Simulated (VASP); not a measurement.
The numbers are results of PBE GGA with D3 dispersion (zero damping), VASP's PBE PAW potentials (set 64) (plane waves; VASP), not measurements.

The input files of a VASP run:

INCAR:
```
LORBIT = 11
LASPH = .TRUE.
EDIFF = 1E-7
ICHARG = 11
NELM = 100   # most electronic steps
IVDW = 11   # D3, zero damping
SIGMA = 0.05   # width (eV)
ISMEAR = 0   # Gaussian
SYSTEM = Li2S
LWAVE = .FALSE.
ALGO = Normal
PREC = Accurate
LREAL = .FALSE.   # projection in real space or not
GGA = PE
LCHARG = .FALSE.
ENCUT = 520
```

POSCAR:
```
Li2S
1
    0.0000000000     2.7977936414     2.7977936414
    2.7977936414     0.0000000000     2.7977936414
    2.7977936414     2.7977936414     0.0000000000
Li S
2 1
Direct
  0.2500000000   0.2500000000   0.2500000000
  0.7500000000   0.7500000000   0.7500000000
  0.0000000000   0.0000000000   0.0000000000
```

File KPOINTS:
```
k-points along high-symmetry lines
15
Line-mode
Reciprocal
  0.000000   0.000000   0.000000 ! GAMMA
  0.500000   0.000000   0.500000 ! X

  0.500000   0.000000   0.500000 ! X
  0.625000   0.250000   0.625000 ! U

  0.375000   0.375000   0.750000 ! K
  0.000000   0.000000   0.000000 ! GAMMA

  0.000000   0.000000   0.000000 ! GAMMA
  0.500000   0.500000   0.500000 ! L

  0.500000   0.500000   0.500000 ! L
  0.500000   0.250000   0.750000 ! W

  0.500000   0.250000   0.750000 ! W
  0.500000   0.000000   0.500000 ! X
```

POTCAR, in this order: Li_sv S (PBE.64 set). Program: vasp_std. Read from the step before: CHGCAR.

The resulting files:

OUTCAR:
```
 ion  position               nearest neighbor table
   1  0.250  0.250  0.250-   3 2.42   3 2.42   3 2.42   3 2.42
   2  0.750  0.750  0.750-   3 2.42   3 2.42   3 2.42   3 2.42
   3  0.000  0.000  0.000-   2 2.42   2 2.42   2 2.42   1 2.42   2 2.42   1 2.42   1 2.42   1 2.42
  LATTYP: Found a face centered cubic cell.
 ALAT       =     5.5955872828
 Subroutine PRICEL returns:
 Original cell was already a primitive cell.
 Subroutine GETGRP returns: Found 48 space group operations
The static configuration has the point symmetry O_h .
The dynamic configuration has the point symmetry O_h .
 Subroutine INISYM returns: Found 48 space group operations
   k-points           NKPTS =     90   k-points in BZ     NKDIM =     90   number of bands    NBANDS=     10
   number of dos      NEDOS =    301   number of ions     NIONS =      3
   total plane-waves  NPLWV =  27000
   dimension x,y,z NGX =    30 NGY =   30 NGZ =   30
   dimension x,y,z NGXF=    60 NGYF=   60 NGZF=   60
   ions per type =               2   1
   PREC   = accura    normal or accurate (medium, high low for compatibility)
   ISTART =      0    job   : 0-new  1-cont  2-samecut
   ICHARG =     11    charge: 1-file 2-atom 10-const
   ISPIN  =      1    spin polarized calculation?
   LNONCOLLINEAR =      F non collinear calculations
   LSORBIT =      F    spin-orbit coupling
   INIWAV =      1    electr: 0-lowe 1-rand  2-diag
   ENCUT  =  520.0 eV  38.22 Ry    6.18 a.u.   7.36  7.36  7.36*2*pi/ulx,y,z
   NELM   =    100;   NELMIN=  2; NELMDL= -5     # of ELM steps
   EDIFF  = 0.1E-06   stopping-criterion for ELM
   LREAL  =      F    real-space projection
   NLSPLINE    = F    spline interpolate recip. space projectors
   LMAXMIX     =    2 max onsite mixed and CHGCAR
   VOSKOWN=      0    Vosko Wilk Nusair interpolation
   EDIFFG = 0.1E-05   stopping-criterion for IOM
   NSW    =      0    number of steps for IOM
   NBLOCK =      1;   KBLOCK =      1    inner block; outer block
   IBRION =     -1    ionic relax: 0-MD 1-quasi-New 2-CG
   NFREE  =      0    steps in history (QN), initial steepest desc. (CG)
   ISIF   =      2    stress and relaxation
   ISYM   =      2    0-nonsym 1-usesym 2-fastsym
   TEIN   =    0.0    initial temperature
   TEBEG  =    0.0;   TEEND  =   0.0 temperature during run
   SMASS  =  -3.00    Nose mass-parameter (am)
   PSTRESS=    0.0 pullay stress
   NELECT =      12.0000    total number of electrons
   EFERMI =   0.00;   METHOD = LEGACY
   ISMEAR =     0;   SIGMA  =   0.05  broadening in eV -4-tet -1-fermi 0-gaus
   IALGO  =     38    algorithm
   LDIAG  =      T    sub-space diagonalisation (order eigenvalues)
   IMIX   =      4    mixing-type and parameters
     AMIX     =   0.40;   BMIX     =  1.00
     AMIX_MAG =   1.60;   BMIX_MAG =  1.00
     AMIN     =   0.10
   GGA     = PE    functional components
   VOSKOWN =     0    Vosko Wilk Nusair interpolation
   LHFCALC =     F    Hartree Fock is set to
   LHFONE  =     F    Hartree Fock one center treatment
   AEXX    =    0.0000 exact exchange contribution
   IVDW    =    11    specifies the selected vdW correction
   LEPSILON=     F    determine dielectric tensor
   LRPA    =     F    only Hartree local field effects (RPA)
  energy-cutoff  :      520.00
  volume of cell :       43.80
      direct lattice vectors                 reciprocal lattice vectors
     0.000000000  2.797793641  2.797793641    -0.178712251  0.178712251  0.178712251
     2.797793641  0.000000000  2.797793641     0.178712251 -0.178712251  0.178712251
     2.797793641  2.797793641  0.000000000     0.178712251  0.178712251 -0.178712251
 k-point     1 :   0.0000 0.0000 0.0000  plane waves:    1243
 k-point     2 :   0.0357 0.0000 0.0357  plane waves:    1219
 k-point     3 :   0.0714 0.0000 0.0714  plane waves:    1203
 k-point     4 :   0.1071 0.0000 0.1071  plane waves:    1195
 k-point     5 :   0.1429 0.0000 0.1429  plane waves:    1187
 k-point     6 :   0.1786 0.0000 0.1786  plane waves:    1179
 k-point     7 :   0.2143 0.0000 0.2143  plane waves:    1190
 k-point     8 :   0.2500 0.0000 0.2500  plane waves:    1174
 k-point     9 :   0.2857 0.0000 0.2857  plane waves:    1182
...
```

OSZICAR:
```
       N       E                     dE             d eps       ncg     rms          rms(c)
DAV:   1     0.395921216758E+02    0.39592E+02   -0.58187E+03  1800   0.119E+03
DAV:   2    -0.534688759281E+01   -0.44939E+02   -0.42378E+02  2222   0.195E+02
DAV:   3    -0.110627090643E+02   -0.57158E+01   -0.56993E+01  3224   0.562E+01
DAV:   4    -0.113351203874E+02   -0.27241E+00   -0.27226E+00  2546   0.128E+01
DAV:   5    -0.113412784122E+02   -0.61580E-02   -0.61574E-02  2772   0.178E+00
DAV:   6    -0.113413874045E+02   -0.10899E-03   -0.10899E-03  2642   0.209E-01
DAV:   7    -0.113413904434E+02   -0.30389E-05   -0.30389E-05  2964   0.264E-02
DAV:   8    -0.113413905175E+02   -0.74091E-07   -0.74090E-07  2606   0.312E-03
   1 F= -.11923607E+02 E0= -.11923607E+02  d E =-.390156E-19
```

File OUTCAR:
```
 val. band max:        1.8089318166   @ k =   0.0000   0.0000   0.0000

 cond. band min:       5.1573787079   @ k =   0.5000   0.0000   0.5000



 k-point     1 :       0.0000    0.0000    0.0000
  band No.  band energies     occupation
      1     -42.2748      2.00000
      2     -42.2220      2.00000
      3      -9.3626      2.00000
      4       1.8089      2.00000
      5       1.8089      2.00000
      6       1.8089      2.00000
      7       6.3686      0.00000
      8       8.0597      0.00000
      9       8.0597      0.00000
     10       8.0597      0.00000

 k-point     2 :       0.0357    0.0000    0.0357
  band No.  band energies     occupation
      1     -42.2744      2.00000
      2     -42.2222      2.00000
      3      -9.3557      2.00000
      4       1.7596      2.00000
      5       1.7821      2.00000
      6       1.7821      2.00000
      7       6.4281      0.00000
      8       8.0714      0.00000
      9       8.1065      0.00000
     10       8.1065      0.00000

 k-point     3 :       0.0714    0.0000    0.0714
  band No.  band energies     occupation
      1     -42.2737      2.00000
      2     -42.2227      2.00000
      3      -9.3352      2.00000
      4       1.6215      2.00000
      5       1.7050      2.00000
      6       1.7050      2.00000
      7       6.5879      0.00000
      8       8.1058      0.00000
      9       8.2436      0.00000
     10       8.2436      0.00000

 k-point     4 :       0.1071    0.0000    0.1071
  band No.  band energies     occupation
      1     -42.2726      2.00000
      2     -42.2236      2.00000
      3      -9.3019      2.00000
      4       1.4188      2.00000
      5       1.5862      2.00000
      6       1.5862      2.00000
      7       6.8002      0.00000
      8       8.1616      0.00000
      9       8.4620      0.00000
     10       8.4620      0.00000

 k-point     5 :       0.1429    0.0000    0.1429
  band No.  band energies     occupation
...
```

The density is held fixed in this step, so its total energy and stress have no physical meaning.

The compound is Li2S in the antifluorite structure. It was relaxed first, which changed the volume by -6 %.
